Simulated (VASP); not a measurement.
The cell holds one ZnS (zinc blende) (110) slab, with vacuum along c, ions free to move until forces fall under 0.03 eV/Å, no reconstruction beyond this cell, dipole correction on. Ionisation potential and electron affinity count from the cell's own band edges, surface states included.

Consider the following.

```
CELL_PARAMETERS angstrom
      5.44631     0.00000     0.00000
      0.00000     3.85112     0.00000
      0.00000     0.00000    26.65405
ATOMIC_POSITIONS crystal
  Zn 0.94657 0.00000 0.66474
  Zn 0.51498 0.50000 0.61283
  Zn 0.01336 0.00000 0.53426
  Zn 0.51336 0.50000 0.46574
  Zn 0.01498 0.00000 0.38717
  Zn 0.44657 0.50000 0.33526
  S  0.26430 0.00000 0.60764
  S  0.74938 0.50000 0.68627
  S  0.26140 0.00000 0.46221
  S  0.76140 0.50000 0.53779
  S  0.24938 0.00000 0.31373
  S  0.76430 0.50000 0.39236
```

Calculation: PBE GGA, VASP's PBE PAW potentials (set 64) (plane waves; VASP 6.6.1). Run with 400 eV cut-off, 4×5×1 Γ-centred mesh, Gaussian smearing of 0.050 eV, potentials Zn S.

Slab and bulk use different k-meshes, so the surface energy is good to a few per cent at best.

**Question.** Predict its surface energy, ionisation potential, electron affinity, band gap (on the k-mesh).

**Answer.** 
```json
{
 "surface_energy": "0.42 J/m^2",
 "ionisation_potential": "6.07 eV",
 "electron_affinity": "3.78 eV",
 "band gap (on the k-mesh)": "2.28 eV"
}
```

The cell is a thin slab with vacuum, built from ZnS (zinc blende): (110) face.
